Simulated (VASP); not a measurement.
Calculation: PBE GGA, VASP's PBE PAW potentials (set 64) (plane waves; VASP).

Input for VASP

### KPOINTS
```
Automatic mesh
0
G
1 1 1
```

File POSCAR:
```
Na31Cl31
1
   11.3688618036     0.0000000000     0.0000000000
    0.0000000000    11.3688618036    -0.0000000000
   -0.0000000000    -0.0000000000    11.3688618036
Na Cl
31 31
Direct
  0.5000000000   0.0000000000   0.0000000000
  0.7500000000   0.2500000000   0.0000000000
  0.7500000000   0.0000000000   0.2500000000
  0.0000000000   0.0000000000   0.0000000000
  0.2500000000   0.2500000000   0.0000000000
  0.5000000000   0.5000000000   0.0000000000
  0.7500000000   0.7500000000   0.0000000000
  0.2500000000   0.0000000000   0.2500000000
  0.5000000000   0.2500000000   0.2500000000
  0.7500000000   0.5000000000   0.2500000000
  0.5000000000   0.0000000000   0.5000000000
  0.7500000000   0.2500000000   0.5000000000
  0.7500000000   0.0000000000   0.7500000000
  0.0000000000   0.5000000000   0.0000000000
  0.2500000000   0.7500000000   0.0000000000
  0.0000000000   0.2500000000   0.2500000000
  0.2500000000   0.5000000000   0.2500000000
  0.5000000000   0.7500000000   0.2500000000
  0.0000000000   0.0000000000   0.5000000000
  0.2500000000   0.2500000000   0.5000000000
  0.7500000000   0.7500000000   0.5000000000
  0.2500000000   0.0000000000   0.7500000000
  0.5000000000   0.2500000000   0.7500000000
  0.7500000000   0.5000000000   0.7500000000
  0.0000000000   0.7500000000   0.2500000000
  0.0000000000   0.5000000000   0.5000000000
  0.2500000000   0.7500000000   0.5000000000
  0.0000000000   0.2500000000   0.7500000000
  0.2500000000   0.5000000000   0.7500000000
  0.5000000000   0.7500000000   0.7500000000
  0.0000000000   0.7500000000   0.7500000000
  0.7500000000   0.2500000000   0.2500000000
  0.0000000000   0.5000000000   0.2500000000
  0.0000000000   0.2500000000   0.5000000000
  0.2500000000   0.2500000000   0.2500000000
  0.7500000000   0.7500000000   0.2500000000
  0.0000000000   0.0000000000   0.2500000000
  0.5034730000   0.2479190000   0.5038240000
  0.7543050000   0.4983450000   0.4971540000
  0.0000000000   0.7500000000   0.5000000000
  0.7500000000   0.2500000000   0.7500000000
  0.0000000000   0.5000000000   0.7500000000
  0.0000000000   0.2500000000   0.0000000000
  0.2500000000   0.7500000000   0.2500000000
  0.5000000000   0.0000000000   0.2500000000
  0.2505850000   0.5014550000   0.4987850000
  0.5013270000   0.7499660000   0.4964330000
  0.7500000000   0.0000000000   0.5000000000
  0.2500000000   0.2500000000   0.7500000000
  0.5018720000   0.4963770000   0.7532060000
  0.7500000000   0.7500000000   0.7500000000
  0.0000000000   0.0000000000   0.7500000000
  0.5000000000   0.2500000000   0.0000000000
  0.7500000000   0.5000000000   0.0000000000
  0.0000000000   0.7500000000   0.0000000000
  0.2500000000   0.0000000000   0.5000000000
  0.2500000000   0.7500000000   0.7500000000
  0.5000000000   0.0000000000   0.7500000000
  0.2500000000   0.5000000000   0.0000000000
  0.5000000000   0.7500000000   0.0000000000
  0.7500000000   0.0000000000   0.0000000000
  0.2500000000   0.0000000000   0.0000000000
```

INCAR:
```
SYSTEM = Na31Cl31
PREC = Normal; ENCUT = 400; LREAL = Auto
LASPH = .TRUE.; ISYM = 0; NELECT = 435.0
EDIFF = 1E-5; NELM = 100; NELMIN = 4
ALGO = Fast
ISMEAR = 0; SIGMA = 0.05
GGA = PE
ISPIN = 2; MAGMOM = 62*0.0484; NUPDOWN = 3
IBRION = 2; NSW = 60; ISIF = 2
EDIFFG = -0.03
LWAVE = .FALSE.; LCHARG = .FALSE.; LORBIT = 10
```

POTCAR, in this order: Na_pv Cl (PBE.64 set). Program: vasp_gam.

What VASP printed:

### OSZICAR
```
...
RMM:   7    -0.200149988560E+03    0.11776E-04   -0.47606E-04  1085   0.244E-02    0.303E-02
RMM:   8    -0.200149984593E+03    0.39671E-05   -0.26643E-05   909   0.120E-02
   2 F= -.20014998E+03 E0= -.20012761E+03  d E =-.173885E-01  mag=     3.0000
       N       E                     dE             d eps       ncg     rms          rms(c)
DAV:   1    -0.200130618238E+03    0.19370E-01   -0.25179E+01  1176   0.799E+00    0.129E+00
RMM:   2    -0.200179161899E+03   -0.48544E-01   -0.54270E-01  1344   0.175E+00    0.391E-01
RMM:   3    -0.200190177727E+03   -0.11016E-01   -0.12071E-01  1270   0.803E-01    0.469E-01
RMM:   4    -0.200191414681E+03   -0.12370E-02   -0.20145E-02  1428   0.321E-01    0.371E-01
RMM:   5    -0.200191069196E+03    0.34549E-03   -0.10169E-03  1241   0.697E-02    0.336E-01
RMM:   6    -0.200190183931E+03    0.88526E-03   -0.15540E-03  1032   0.548E-02    0.224E-01
RMM:   7    -0.200190093234E+03    0.90697E-04   -0.50701E-03  1356   0.792E-02    0.935E-02
RMM:   8    -0.200190041735E+03    0.51499E-04   -0.16516E-04  1144   0.322E-02    0.777E-02
RMM:   9    -0.200189903574E+03    0.13816E-03   -0.54514E-04  1089   0.259E-02    0.443E-02
RMM:  10    -0.200189898524E+03    0.50494E-05   -0.23675E-04  1152   0.205E-02    0.371E-02
RMM:  11    -0.200189881163E+03    0.17361E-04   -0.25610E-05   751   0.853E-03    0.246E-02
RMM:  12    -0.200189879278E+03    0.18854E-05   -0.36836E-05   793   0.735E-03
   3 F= -.20018988E+03 E0= -.20016759E+03  d E =-.572832E-01  mag=     3.0000
       N       E                     dE             d eps       ncg     rms          rms(c)
DAV:   1    -0.199955842470E+03    0.23404E+00   -0.10141E+02  1152   0.172E+01    0.268E+00
RMM:   2    -0.200164942162E+03   -0.20910E+00   -0.23303E+00  1346   0.361E+00    0.683E-01
RMM:   3    -0.200215023608E+03   -0.50081E-01   -0.54965E-01  1263   0.167E+00    0.925E-01
RMM:   4    -0.200219658661E+03   -0.46351E-02   -0.83234E-02  1424   0.623E-01    0.723E-01
RMM:   5    -0.200218359622E+03    0.12990E-02   -0.46883E-03  1249   0.144E-01    0.651E-01
RMM:   6    -0.200214722694E+03    0.36369E-02   -0.81221E-03  1061   0.118E-01    0.398E-01
RMM:   7    -0.200214813325E+03   -0.90631E-04   -0.16462E-02  1236   0.147E-01    0.170E-01
RMM:   8    -0.200214511232E+03    0.30209E-03   -0.77231E-04  1130   0.652E-02    0.146E-01
RMM:   9    -0.200214028958E+03    0.48227E-03   -0.26022E-03  1165   0.576E-02    0.601E-02
RMM:  10    -0.200214001219E+03    0.27740E-04   -0.45662E-04  1303   0.373E-02    0.522E-02
RMM:  11    -0.200213967001E+03    0.34217E-04   -0.74104E-05   856   0.133E-02    0.476E-02
RMM:  12    -0.200213966402E+03    0.59928E-06   -0.53243E-05   889   0.919E-03
   4 F= -.20021397E+03 E0= -.20019238E+03  d E =-.813703E-01  mag=     3.0000
       N       E                     dE             d eps       ncg     rms          rms(c)
DAV:   1    -0.200209724393E+03    0.42426E-02   -0.23385E+00  1192   0.230E+00    0.385E-01
RMM:   2    -0.200214132199E+03   -0.44078E-02   -0.49259E-02  1353   0.493E-01    0.114E-01
RMM:   3    -0.200215012259E+03   -0.88006E-03   -0.94696E-03  1232   0.219E-01    0.133E-01
RMM:   4    -0.200215161204E+03   -0.14895E-03   -0.22222E-03  1401   0.943E-02    0.106E-01
RMM:   5    -0.200215120922E+03    0.40283E-04   -0.64825E-05   885   0.183E-02    0.949E-02
RMM:   6    -0.200215046371E+03    0.74550E-04   -0.17403E-04   913   0.182E-02    0.590E-02
RMM:   7    -0.200215050208E+03   -0.38366E-05   -0.35971E-04  1120   0.213E-02    0.265E-02
RMM:   8    -0.200215042125E+03    0.80823E-05   -0.15607E-05   687   0.945E-03
   5 F= -.20021504E+03 E0= -.20019331E+03  d E =-.824460E-01  mag=     3.0000
       N       E                     dE             d eps       ncg     rms          rms(c)
DAV:   1    -0.200212827987E+03    0.22222E-02   -0.29668E+00  1136   0.296E+00    0.622E-01
RMM:   2    -0.200220205019E+03   -0.73770E-02   -0.81966E-02  1307   0.672E-01    0.873E-02
RMM:   3    -0.200221892518E+03   -0.16875E-02   -0.18266E-02  1303   0.311E-01    0.242E-01
RMM:   4    -0.200221956173E+03   -0.63655E-04   -0.23679E-03  1394   0.118E-01    0.186E-01
RMM:   5    -0.200221876840E+03    0.79333E-04   -0.10639E-04  1046   0.245E-02    0.165E-01
RMM:   6    -0.200221671381E+03    0.20546E-03   -0.77241E-04   982   0.323E-02    0.798E-02
RMM:   7    -0.200221726004E+03   -0.54623E-04   -0.60844E-04  1023   0.296E-02    0.388E-02
RMM:   8    -0.200221706614E+03    0.19390E-04   -0.27704E-05   897   0.134E-02    0.343E-02
RMM:   9    -0.200221676033E+03    0.30580E-04   -0.13668E-04  1090   0.125E-02    0.134E-02
RMM:  10    -0.200221677297E+03   -0.12640E-05   -0.33706E-05   810   0.804E-03
   6 F= -.20022168E+03 E0= -.20020007E+03  d E =-.663517E-02  mag=     3.0000
       N       E                     dE             d eps       ncg     rms          rms(c)
DAV:   1    -0.200209429090E+03    0.12247E-01   -0.61338E+00  1144   0.425E+00    0.909E-01
RMM:   2    -0.200224646013E+03   -0.15217E-01   -0.16885E-01  1305   0.966E-01    0.120E-01
RMM:   3    -0.200228097566E+03   -0.34516E-02   -0.37436E-02  1302   0.448E-01    0.341E-01
RMM:   4    -0.200228225400E+03   -0.12783E-03   -0.49414E-03  1398   0.169E-01    0.259E-01
RMM:   5    -0.200228060374E+03    0.16503E-03   -0.22064E-04  1130   0.352E-02    0.229E-01
RMM:   6    -0.200227662078E+03    0.39830E-03   -0.19175E-03  1081   0.495E-02    0.992E-02
RMM:   7    -0.200227755439E+03   -0.93361E-04   -0.78167E-04  1050   0.368E-02    0.517E-02
RMM:   8    -0.200227724084E+03    0.31356E-04   -0.38645E-05   934   0.167E-02    0.449E-02
RMM:   9    -0.200227677268E+03    0.46815E-04   -0.34315E-04  1169   0.195E-02    0.148E-02
RMM:  10    -0.200227674323E+03    0.29448E-05   -0.15365E-05   670   0.897E-03
   7 F= -.20022767E+03 E0= -.20020625E+03  d E =-.126322E-01  mag=     3.0000
       N       E                     dE             d eps       ncg     rms          rms(c)
DAV:   1    -0.200152929705E+03    0.74748E-01   -0.24545E+01  1116   0.852E+00    0.184E+00
RMM:   2    -0.200214456877E+03   -0.61527E-01   -0.68258E-01  1310   0.195E+00    0.237E-01
RMM:   3    -0.200228650305E+03   -0.14193E-01   -0.15431E-01  1315   0.916E-01    0.695E-01
RMM:   4    -0.200229179278E+03   -0.52897E-03   -0.19968E-02  1394   0.340E-01    0.531E-01
RMM:   5    -0.200228472496E+03    0.70678E-03   -0.98107E-04  1236   0.747E-02    0.466E-01
RMM:   6    -0.200227007739E+03    0.14648E-02   -0.10537E-02  1307   0.113E-01    0.170E-01
RMM:   7    -0.200227283602E+03   -0.27586E-03   -0.14395E-03  1288   0.623E-02    0.105E-01
RMM:   8    -0.200227186794E+03    0.96808E-04   -0.80492E-05   993   0.234E-02    0.925E-02
RMM:   9    -0.200227002990E+03    0.18380E-03   -0.17074E-03  1281   0.439E-02    0.328E-02
RMM:  10    -0.200226978055E+03    0.24935E-04   -0.71793E-05   925   0.181E-02    0.444E-02
RMM:  11    -0.200226976675E+03    0.13798E-05   -0.23814E-05   914   0.897E-03
   8 F= -.20022698E+03 E0= -.20020597E+03  d E =-.119345E-01  mag=     3.0000
       N       E                     dE             d eps       ncg     rms          rms(c)
DAV:   1    -0.200207751282E+03    0.19227E-01   -0.71976E+00  1116   0.469E+00    0.942E-01
RMM:   2    -0.200225850989E+03   -0.18100E-01   -0.20141E-01  1313   0.106E+00    0.149E-01
RMM:   3    -0.200229853837E+03   -0.40028E-02   -0.43304E-02  1300   0.489E-01    0.373E-01
RMM:   4    -0.200230049338E+03   -0.19550E-03   -0.61890E-03  1409   0.191E-01    0.289E-01
RMM:   5    -0.200229823752E+03    0.22559E-03   -0.27181E-04  1165   0.391E-02    0.252E-01
RMM:   6    -0.200229406027E+03    0.41772E-03   -0.27678E-03  1257   0.581E-02    0.101E-01
RMM:   7    -0.200229494474E+03   -0.88447E-04   -0.45306E-04  1183   0.328E-02    0.596E-02
RMM:   8    -0.200229451456E+03    0.43018E-04   -0.31742E-05   871   0.130E-02    0.460E-02
RMM:   9    -0.200229407934E+03    0.43522E-04   -0.41466E-04  1182   0.218E-02    0.163E-02
RMM:  10    -0.200229402858E+03    0.50763E-05   -0.15477E-05   673   0.923E-03
   9 F= -.20022940E+03 E0= -.20020815E+03  d E =-.143607E-01  mag=     3.0000
```

OUTCAR:
```
------------------------ aborting loop because EDIFF is reached ----------------------------------------
  FORCE on cell =-STRESS in cart. coord.  units (eV):
  Direction    XX          YY          ZZ          XY          YZ          ZX
  --------------------------------------------------------------------------------------
  Total        8.7668428      8.7661812      8.8046496     -0.0126410     -0.0231338      0.0026735
  in kB        9.5587882      9.5580668      9.6000102     -0.0137829     -0.0252236      0.0029150
  external PRESSURE =       9.5722884 kB  Pullay stress =       0.0000000 kB
  volume of cell :     1469.44
      direct lattice vectors                 reciprocal lattice vectors
    11.368861804  0.000000000  0.000000000     0.087959553  0.000000000  0.000000000
     0.000000000 11.368861804  0.000000000     0.000000000  0.087959553  0.000000000
     0.000000000  0.000000000 11.368861804     0.000000000  0.000000000  0.087959553
  FREE ENERGIE OF THE ION-ELECTRON SYSTEM (eV)
  ---------------------------------------------------
  free  energy   TOTEN  =      -200.2294028576 eV

  energy  without entropy=     -200.1868959590  energy(sigma->0) =     -200.20814941

 total charge

# of ion       s       p       d       tot
------------------------------------------
    1        0.046   5.977   0.000   6.023
    2        0.046   5.977   0.000   6.023
    3        0.046   5.977   0.000   6.022
    4        0.048   5.977   0.000   6.024
    5        0.046   5.977   0.000   6.023
    6        0.051   5.977   0.000   6.027
    7        0.046   5.977   0.000   6.023
    8        0.046   5.977   0.000   6.022
    9        0.046   5.975   0.000   6.021
   10        0.046   5.975   0.000   6.021
   11        0.048   5.979   0.000   6.027
   12        0.046   5.976   0.000   6.022
   13        0.048   5.976   0.000   6.024
   14        0.046   5.977   0.000   6.023
   15        0.046   5.977   0.000   6.023
   16        0.046   5.977   0.000   6.022
   17        0.046   5.975   0.000   6.021
   18        0.046   5.975   0.000   6.021
   19        0.047   5.977   0.000   6.024
   20        0.046   5.976   0.000   6.022
   21        0.046   5.976   0.000   6.022
   22        0.048   5.976   0.000   6.024
   23        0.045   5.976   0.000   6.021
   24        0.045   5.976   0.000   6.021
   25        0.046   5.977   0.000   6.022
   26        0.048   5.980   0.000   6.027
   27        0.046   5.976   0.000   6.022
   28        0.047   5.976   0.000   6.024
   29        0.045   5.976   0.000   6.022
   30        0.045   5.976   0.000   6.022
   31        0.048   5.976   0.000   6.024
   32        1.592   3.571   0.000   5.163
   33        1.594   3.560   0.000   5.153
   34        1.594   3.565   0.000   5.159
   35        1.592   3.571   0.000   5.163
   36        1.592   3.571   0.000   5.163
   37        1.593   3.572   0.000   5.164
   38        1.594   3.554   0.000   5.148
   39        1.594   3.554   0.000   5.148
   40        1.594   3.565   0.000   5.159
   41        1.593   3.570   0.000   5.163
   42        1.593   3.569   0.000   5.162
   43        1.593   3.571   0.000   5.165
   44        1.592   3.571   0.000   5.163
   45        1.594   3.560   0.000   5.153
   46        1.594   3.554   0.000   5.148
   47        1.594   3.554   0.000   5.148
   48        1.594   3.565   0.000   5.159
   49        1.593   3.570   0.000   5.163
   50        1.596   3.544   0.000   5.139
   51        1.593   3.570   0.000   5.164
   52        1.595   3.569   0.000   5.164
   53        1.592   3.567   0.000   5.159
   54        1.592   3.567   0.000   5.159
   55        1.593   3.571   0.000   5.164
   56        1.594   3.565   0.000   5.159
   57        1.593   3.570   0.000   5.163
   58        1.593   3.569   0.000   5.162
   59        1.592   3.567   0.000   5.159
   60        1.592   3.567   0.000   5.159
   61        1.593   3.571   0.000   5.165
   62        1.593   3.571   0.000   5.164
--------------------------------------------------
tot         50.829 295.808   0.000 346.638

 magnetization (x)

# of ion       s       p       d       tot
------------------------------------------
    1        0.005   0.000   0.000   0.005
    2        0.006   0.000   0.000   0.006
    3        0.005   0.000   0.000   0.005
    4        0.007   0.000   0.000   0.007
    5        0.006   0.000   0.000   0.006
    6        0.015   0.007   0.000   0.023
    7        0.006   0.000   0.000   0.006
    8        0.005   0.000   0.000   0.005
    9        0.011   0.005   0.000   0.016
   10        0.011   0.005   0.000   0.016
   11        0.004   0.000   0.000   0.004
   12        0.006   0.000   0.000   0.006
   13        0.008   0.000   0.000   0.008
   14        0.005   0.000   0.000   0.005
   15        0.006   0.000   0.000   0.006
   16        0.005   0.000   0.000   0.005
   17        0.011   0.005   0.000   0.016
   18        0.011   0.005   0.000   0.016
   19        0.007   0.000   0.000   0.007
...
```
(Selected blocks of OUTCAR.)

### CONTCAR
```
Na31Cl31
   1.00000000000000
    11.3688618035999998    0.0000000000000000    0.0000000000000000
     0.0000000000000000   11.3688618035999998    0.0000000000000000
     0.0000000000000000    0.0000000000000000   11.3688618035999998
  Na              Cl
    31    31
Direct
     0.5000105865166112    0.9997612056336642    0.9995839110868117
     0.7498953659071913    0.2501432907202749    0.9999316634351515
     0.7495928225240696    0.9999280726469917    0.2501603764165948
     0.9999721171200832    0.0000247153986706    0.9996087686593305
     0.2501084937336229    0.2501785819899841    0.9999858618315896
     0.5000772144995440    0.4998198688517078    0.0085201961073616
     0.7498246275104331    0.7498312130424916    0.9995725024225069
     0.2503776488346124    0.0001255142716562    0.2502096033100800
     0.5000998196517794    0.2588341174367155    0.2529247888829346
     0.7415015928919767    0.4999136149836082    0.2519699845377290
     0.5001983933720933    0.9994401606638535    0.5003577461416397
     0.7472038943288718    0.2533247350684023    0.5003454638872998
     0.7499460667308373    0.9997322228084892    0.7498754943282411
     0.0000879525467637    0.4999782097268149    0.9993935612080567
     0.2501701172445830    0.7498300290598487    0.9996153255028702
     0.0001461301953165    0.2503866626001123    0.2502043363569436
     0.2587931328940443    0.4999694533793156    0.2521128617024984
     0.5000949769253296    0.7413734799174045    0.2517920138070140
     0.0001896126244636    0.9999814381153598    0.5004231457883825
     0.2542818752313346    0.2536562919069471    0.5003970354398042
     0.7468865284017785    0.7459822526924975    0.5000917667435933
     0.2500554706139934    0.9999004266132798    0.7498503403830488
     0.5002277073068562    0.2523140170622026    0.7466342110713377
     0.7474244151356408    0.4998377197677341    0.7454248405817819
     0.0000011036460422    0.7496045878315695    0.2501750031654824
     0.0012529875790288    0.4999966222301165    0.5002071037435382
     0.2539169908301979    0.7466978452264303    0.5001885529221978
     0.0002269299828968    0.2500769755962995    0.7499298253743510
     0.2534712638659622    0.4999418184691822    0.7459163892807104
     0.5001542909855171    0.7462722130021459    0.7454748403663369
     0.0000640234474082    0.7498858336278560    0.7498600972175004
     0.7494910484239400    0.2505540186640224    0.2494692547776030
     0.0004560023964192    0.4999656476181877    0.2491132672611848
     0.0005499473964869    0.2495368952536973    0.4993642169728686
     0.2508033815720527    0.2506807699341480    0.2496342583113615
     0.7494393580459905    0.7493879807020135    0.2492589317212562
     0.0000370882070184    0.9999960801037607    0.2497590969437816
     0.5002683543961070    0.2426578483612896    0.4983613851617144
     0.7578011313155224    0.4998947256866433    0.4982455176967723
     0.0003753898795986    0.7504087717463207    0.4993186190165237
     0.7499406391497841    0.2501016366979673    0.7503520268810403
     0.0003139693472749    0.5000777249149074    0.7502587385759260
     0.0001396962592808    0.2500418128290366    0.0008064551109082
     0.2506745834548652    0.7494401611709059    0.2493946583229228
     0.5000313939646848    0.0000276365756717    0.2492716284325436
     0.2435436183714424    0.4999933427779923    0.4983516218773987
     0.5000848101313456    0.7567874107580463    0.4981630602140643
     0.7505411155253392    0.9997843441392072    0.4993780006758183
     0.2503409179143681    0.2501530580023223    0.7503423452302679
     0.5001966930477415    0.4997863004564310    0.7607204143336458
     0.7497946522870996    0.7495298402732427    0.7500953996737121
     0.0000715872714131    0.9998361643265008    0.7502598144272145
     0.4999808873330726    0.2482654296644701    0.9995315898350965
     0.7515883421300746    0.4999391061747337    0.9991489915347327
     0.0000323381899177    0.7500110279656557    0.0005527426992268
     0.2498279072812507    0.9999451375492220    0.4994603756654007
     0.2503693975966745    0.7496556289627787    0.7500625936280473
     0.5000268479970683    0.9995725192623929    0.7504862897170724
     0.2486068944631273    0.4999777675806726    0.9991811555508879
     0.5000206354845764    0.7513740768475766    0.9990764062961305
     0.7499456094693832    0.9999104142109018    0.0006137587428971
     0.2500136086182003    0.0000255304476615    0.0006317730092641
```

File OUTCAR:
```
 val. band max:        4.2898472497   @ k =   0.0000   0.0000   0.0000

 cond. band min:       3.6222657192   @ k =   0.0000   0.0000   0.0000


 Fermi energy:         4.5757776909

 spin component 1

 k-point     1 :       0.0000    0.0000    0.0000
  band No.  band energies     occupation
      1     -22.0128      1.00000
      2     -22.0093      1.00000
      3     -22.0089      1.00000
      4     -22.0076      1.00000
      5     -22.0048      1.00000
      6     -22.0011      1.00000
      7     -21.9999      1.00000
      8     -21.9986      1.00000
      9     -21.9963      1.00000
     10     -21.9957      1.00000
     11     -21.9950      1.00000
     12     -21.9938      1.00000
     13     -21.9881      1.00000
     14     -21.9880      1.00000
     15     -21.9862      1.00000
     16     -21.9861      1.00000
     17     -21.9847      1.00000
     18     -21.9845      1.00000
     19     -21.9841      1.00000
     20     -21.9826      1.00000
     21     -21.9805      1.00000
     22     -21.9804      1.00000
     23     -21.9801      1.00000
     24     -21.9794      1.00000
     25     -21.9730      1.00000
     26     -21.9729      1.00000
     27     -21.9726      1.00000
     28     -21.9717      1.00000
     29     -21.9712      1.00000
     30     -21.9710      1.00000
     31     -21.9708      1.00000
     32     -21.9704      1.00000
     33     -21.9700      1.00000
     34     -21.9697      1.00000
     35     -21.9693      1.00000
     36     -21.9691      1.00000
     37     -21.9642      1.00000
     38     -21.9609      1.00000
     39     -21.9597      1.00000
     40     -21.9588      1.00000
     41     -21.9582      1.00000
     42     -21.9579      1.00000
     43     -21.9570      1.00000
     44     -21.9561      1.00000
     45     -21.9553      1.00000
     46     -21.9543      1.00000
     47     -21.9540      1.00000
     48     -21.9530      1.00000
     49     -21.9499      1.00000
...
```

The cell is charged, with a uniform compensating background. The supercell is sampled at Γ alone, which is coarse: total energies, pressure and levels can be off, energies of defects by several tenths of an eV.

The cell is a supercell with a defect, built from NaCl (rock salt): vac_Na-vac_Cl, charge -1.
